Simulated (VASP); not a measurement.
These are PBE GGA, VASP's PBE PAW potentials (set 64) (plane waves; VASP) values and carry that method's errors.

VASP ran on this input.

File POSCAR:
```
BN(110) slab
1
    4.2253909679     0.0000000000     0.0000000000
    0.0000000000     4.4255237191     0.0000000000
    0.0000000000     0.0000000000    25.2501732553
B N
16 16
Direct
  0.0241297749   0.8796482020   0.6687179740
  0.5241297749   0.6203517980   0.6687179740
  0.9985345565   0.4148578554   0.6287190351
  0.4985345565   0.0851421446   0.6287190351
  0.0006317536   0.9158103903   0.5755320478
  0.5006317536   0.5841896097   0.5755320478
  0.9996132300   0.4166262037   0.5254178012
  0.4996132300   0.0833737963   0.5254178012
  0.9996132300   0.9166262037   0.4745821988
  0.4996132300   0.5833737963   0.4745821988
  0.0006317536   0.4158103903   0.4244679522
  0.5006317536   0.0841896097   0.4244679522
  0.9985345565   0.9148578554   0.3712809649
  0.4985345565   0.5851421446   0.3712809649
  0.0241297749   0.3796482020   0.3312820260
  0.5241297749   0.1203517980   0.3312820260
  0.3562857933   0.9045801389   0.6754900079
  0.8562857933   0.5954198611   0.6754900079
  0.3719802659   0.4134520879   0.6280714487
  0.8719802659   0.0865479121   0.6280714487
  0.3746045436   0.9177015960   0.5757192610
  0.8746045436   0.5822984040   0.5757192610
  0.3742200822   0.4165926819   0.5254683973
  0.8742200822   0.0834073181   0.5254683973
  0.3742200822   0.9165926819   0.4745316027
  0.8742200822   0.5834073181   0.4745316027
  0.3746045436   0.4177015960   0.4242807390
  0.8746045436   0.0822984040   0.4242807390
  0.3719802659   0.9134520879   0.3719285513
  0.8719802659   0.5865479121   0.3719285513
  0.3562857933   0.4045801389   0.3245099921
  0.8562857933   0.0954198611   0.3245099921
```

**KPOINTS**
```
Automatic
0
G
5 5 1
```

**INCAR**
```
PREC  =  Normal
GGA  =  PE
LCHARG  =  .FALSE.
LVHAR  =  .TRUE.
ALGO  =  Normal   ! blocked Davidson
ISMEAR  =  0
SIGMA  =  0.05   ! width (eV)
LWAVE  =  .FALSE.
EDIFF  =  1E-6   ! SCF stop (eV)
LORBIT  =  11
IDIPOL  =  3
LASPH  =  .TRUE.   ! aspherical one-centre terms
LDIPOL  =  .TRUE.
DIPOL  =  0.5 0.5 0.5
NELMIN  =  4
ENCUT  =  450
NELM  =  100
LREAL  =  Auto   ! projection in real space or not
SYSTEM  =  BN(110) slab
```

POTCAR, in this order: B N (PBE.64 set). Program: vasp_std. Read from the step before: WAVECAR.

At this cut-off the stress carries a Pulay error, which pulls relaxed volumes low.

### Question
Predict the energy per atom (σ→0).

### Answer

* **energy per atom (σ→0)**: -8551 meV/atom

**OSZICAR**
```
       N       E                     dE             d eps       ncg     rms          rms(c)
DAV:   1    -0.273630833524E+03   -0.27363E+03   -0.88364E-06  1652   0.137E-02    0.368E-03
DAV:   2    -0.273630833361E+03    0.16257E-06   -0.91768E-07  1123   0.458E-03    0.196E-03
DAV:   3    -0.273630833294E+03    0.66935E-07   -0.54644E-07  1068   0.352E-03    0.717E-04
DAV:   4    -0.273630833296E+03   -0.15152E-08   -0.15494E-07  1083   0.185E-03
   1 F= -.27363083E+03 E0= -.27363083E+03  d E =-.145973E-16
```

The cell is a thin slab with vacuum, built from BN (wurtzite, a metastable high-pressure form): (110) face.
